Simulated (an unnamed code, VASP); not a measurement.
# Mo (linear Mo chain): VASP beside the unnamed code, part 2 of 2

Wanted: the spread between two codes on one cell, functional and k mesh. The cell is taken from a series of runs on this material, whose earlier steps may have relaxed, scaled, displaced or heated it; both programs get it as it stands.

VASP 6.6.1 and the unnamed code.

So far: The structure; VASP: single point, PBEsol, pair 1; the unnamed code: single point, PBEsol, pair 1; Comparison; the unnamed code: single point, PBEsol, pair 2.

### Step 6. VASP: single point, PBEsol, pair 2

Level of this step: PBEsol, spin-polarised from a ferromagnetic start; plane waves and PAW (Mo_sv) (VASP).

The same cell, functional, mesh and smearing now go to VASP, with its own data sets.

INCAR reads:

```
SYSTEM = Mo
PREC = Accurate
ENCUT = 500
EDIFF = 1E-06
NELM = 200
ISMEAR = -1
SIGMA = 0.05
LREAL = .FALSE.
ALGO = Normal
GGA = PS
NBANDS = 14
ISPIN = 2
MAGMOM = 1.51
LASPH = .TRUE.
LMAXMIX = 4
LORBIT = 11
LWAVE = .FALSE.
LCHARG = .FALSE.
ISIF = 2
GGA_COMPAT = .FALSE.
```

POSCAR reads:

```
Mo
1.0
    7.5000000000      0.0000000000      0.0000000000
    0.0000000000      7.5000000000      0.0000000000
    0.0000000000      0.0000000000      2.4668398730
Mo
1
Direct
    0.5000000000      0.5000000000      0.0000000000
```

KPOINTS reads:

```
Automatic mesh
0
Gamma
1 1 33
0 0 0
```

The projector-augmented-wave data sets are Mo_sv (PBE family, release 64).

Started as:

```
$ mpirun -np 1 vasp_std
```

Numbers of over 12 decimals in the logs are rounded to 6 here.

The program printed:

```text
[banner, memory and clock lines left out]
running    1 mpi-ranks, on    1 nodes
[...]
[... a notice as in an earlier step ...]

 LDA part: xc-table for (Slater+PW92), standard interpolation
 POSCAR, INCAR and KPOINTS ok, starting setup
[...]
entering main loop
       N       E                     dE             d eps       ncg     rms          rms(c)
DAV:   1     0.475886561891E+02    0.47589E+02   -0.79244E+03  1440   0.700E+02
DAV:   2    -0.424047557840E+01   -0.51829E+02   -0.47414E+02  1216   0.164E+02
DAV:   3    -0.638338363631E+01   -0.21429E+01   -0.18744E+01  1150   0.249E+01
DAV:   4    -0.641238320599E+01   -0.29000E-01   -0.28813E-01  1024   0.272E+00
[...]
DAV:  19    -0.627803483059E+01   -0.29313E-04   -0.17984E-05   958   0.230E-02    0.609E-03
DAV:  20    -0.627804151974E+01   -0.66891E-05   -0.80916E-06   952   0.154E-02    0.249E-03
DAV:  21    -0.627804196697E+01   -0.44723E-06   -0.29225E-06   846   0.877E-03
   1 F= -.62780420E+01 E0= -.62670695E+01  d E =-.219449E-01  mag=     2.5292
```

Parts of OUTCAR (step 6):

```text
  Total       -0.2188319     -0.2188319     -3.8328248     -0.0000000      0.0000000     -0.0000000
  in kB       -2.5267237     -2.5267237    -44.2553792     -0.0000000      0.0000000     -0.0000000
  external PRESSURE =     -16.4362755 kB  Pullay stress =       0.0000000 kB

  FREE ENERGIE OF THE ION-ELECTRON SYSTEM (eV)
  ---------------------------------------------------
  free  energy   TOTEN  =        -6.2780419670 eV

  energy  without entropy=       -6.2560970495  energy(sigma->0) =       -6.26706951

 magnetization (x)
# of ion       s       p       d       tot
------------------------------------------
    1        0.069   0.023   1.822   1.914

[... 1 part as in an earlier step ...]

[... 3 further parts left out ...]
[key lines of the parts left out:]
E-fermi :  -2.3297
```

### Step 7. Comparison

What differs besides the data sets and the points named for the pairs above, as far as they apply: VASP starts from the moments at which the unnamed code ended; site moments are counted in spheres of each program's own size. Total energies have different zeros and are not compared.

Compared:

| quantity | unnamed code | VASP | difference |
| --- | --- | --- | --- |
| pressure (GPa) | -1.67 | -1.64 | -0.03 |
| total moment (μB) | 2.53 | 2.53 | 0.00 |
| moment on Mo1 (μB) | 1.51 | 1.91 | -0.40 |

### Step 8. The unnamed code: single point, PBEsol, pair 3

With cell and atoms fixed, the geometry can't cause a difference; cores, projectors, grids and the points listed under the comparison can. The cell compared in this pair holds 147.36 Å³, against 138.76 Å³ for the pair before.

The cell is taken from a series of runs on this material, whose earlier steps may have relaxed, scaled, displaced or heated it; both programs get it as it stands.

input.yaml reads:

```yaml
crystal:
  lattice:
    - [7.5, 0.0, 0.0]
    - [0.0, 7.5, 0.0]
    - [0.0, 0.0, 2.6196529625]
  atoms:
    - { symbol: Mo, position: [0.5, 0.5, 0.0], spin: 3.0 }
magnetization:
  spin_polarized: true
kpoints:
  mp_grid: { grid: [1, 1, 31] }
scf:
  occupations: { method: fermi_dirac, width: 0.05 }
hamiltonian:
  xc: pbesol
output:
  transmission:
    e_range: [-2, 2]
    de: 0.035
    kmesh: [1, 1]
    reduced_basis: true
    leads: [[0, 0]]
  stress: true
```

Started as:

```
$ dft run input.yaml --threads 4 --pin off --max-ram 8192MiB --backend cpu --events-out ev --progress --plain --runs-dir out
```

The program printed:

```text
[...]
Crystal: 1 atoms, lattice volume = 147.355 Å³
Basis set: ecut = 420 eV, 2897 PW (Γ)
Bands: 13, of which v1, the nominal top of the filled ones, is band 7 counted from 1 (6 counted from 0)
Symmetry: 16 space group operations
[...]
k-points: 16 of 31
[...]
Starting moments: Σ|m| = 3 μB on 1 of 1 site
[...]
--- Transmission ---
  basis      : 497 plane waves across, 4 finite elements along
  points     : 1, standing for a mesh of 1 x 1
[...]
crystal 0  : Mo1, at the sites [0, 0], period 2.6197 Å: whole cells are its period
[...]
filled         : 12.1 meV over the level at which it is neutral
    channels       : 4.000000e0 up, 4.000000e0 down
[...]
[key lines of the parts left out:]
SCF converged after 10 iterations
Magnetization: 3.0990 μB (8.5495 up, 5.4505 down)
Free energy (F): -4891.688905 eV
Fermi energy:    -1.305771 eV
P = ⅓ Tr σ = -1.8258 GPa (-18.258 kbar)
```

Elapsed: 22 s, on 4 threads of Arm Neoverse V2, shared host.

### Step 9. VASP: single point, PBEsol, pair 3

The same cell, functional, mesh and smearing now go to VASP, with its own data sets.

Changes to INCAR since step 6:

```diff
@@ -10,5 +10,5 @@
 GGA = PS
-NBANDS = 14
+NBANDS = 15
 ISPIN = 2
-MAGMOM = 1.51
+MAGMOM = 1.92
 LASPH = .TRUE.
```

Changes to POSCAR since step 6:

```diff
@@ -4,3 +4,3 @@
     0.0000000000      7.5000000000      0.0000000000
-    0.0000000000      0.0000000000      2.4668398730
+    0.0000000000      0.0000000000      2.6196529625
 Mo
```

KPOINTS reads:

```
Automatic mesh
0
Gamma
1 1 31
0 0 0
```

Started as:

```
$ mpirun -np 1 vasp_std
```

The program printed:

```text
[... set-up lines as in an earlier step ...]
 entering main loop
       N       E                     dE             d eps       ncg     rms          rms(c)
DAV:   1     0.429880416736E+02    0.42988E+02   -0.78710E+03  1416   0.649E+02
DAV:   2    -0.401221910578E+01   -0.47000E+02   -0.43259E+02  1284   0.152E+02
DAV:   3    -0.589741816723E+01   -0.18852E+01   -0.17154E+01  1128   0.222E+01
DAV:   4    -0.591867738855E+01   -0.21259E-01   -0.21200E-01  1114   0.243E+00
[...]
DAV:  18    -0.601737677338E+01   -0.26752E-05   -0.33283E-06   904   0.757E-03    0.185E-03
DAV:  19    -0.601737876617E+01   -0.19928E-05   -0.47497E-06   888   0.793E-03    0.757E-04
DAV:  20    -0.601737868833E+01    0.77841E-07   -0.12001E-06   886   0.447E-03
   1 F= -.60173787E+01 E0= -.60090169E+01  d E =-.167236E-01  mag=     3.0956
```

Parts of OUTCAR (step 9):

```text
  Total       -0.1787746     -0.1787746     -4.6699786      0.0000000      0.0000000      0.0000000
  in kB       -1.9437930     -1.9437930    -50.7760820      0.0000000      0.0000000      0.0000000
  external PRESSURE =     -18.2212227 kB  Pullay stress =       0.0000000 kB

  FREE ENERGIE OF THE ION-ELECTRON SYSTEM (eV)
  ---------------------------------------------------
  free  energy   TOTEN  =        -6.0173786883 eV

  energy  without entropy=       -6.0006551188  energy(sigma->0) =       -6.00901690

 magnetization (x)
# of ion       s       p       d       tot
------------------------------------------
    1        0.095   0.022   2.156   2.273

[... 1 part as in an earlier step ...]

[... 3 further parts left out ...]
[key lines of the parts left out:]
E-fermi :  -2.2142
```

### Step 10. Comparison

Compared:

| quantity | unnamed code | VASP | difference |
| --- | --- | --- | --- |
| pressure (GPa) | -1.83 | -1.82 | 0.00 |
| total moment (μB) | 3.10 | 3.10 | 0.00 |
| moment on Mo1 (μB) | 1.93 | 2.27 | -0.35 |

### Step 11. What came out

```yaml
difference_in_pressure_single_point_pbesol_pair_1: -0.36 GPa
difference_in_total_moment_single_point_pbesol_pair_2: 0.0021 μB
difference_in_total_moment_single_point_pbesol_pair_3: 0.0034 μB
```

What this shows: The difference in pressure is -0.36 GPa (single point, PBEsol, pair 1), within the 1 GPa picked in this series as the mark of a large difference. 5 further pairs of this series are not shown here. Such differences can come from data sets, numerical settings and the points named under the comparisons, not from the functional's error against experiment.

[Lines on the potential files, build, host, timing and source positions are cut from VASP's logs without a mark.]

[Logs are printed without paths, hosts, clocks, repeated set-up lines and the standing remarks that a program may print on its own settings, such as how far it seeks lower states.]

[Hosts, paths, dates, database ids (printed as entryN), source tags and the programs' standing remarks are cut or masked in the printed files.]

[VASP runs that did not converge can be left out without a line of their own.]
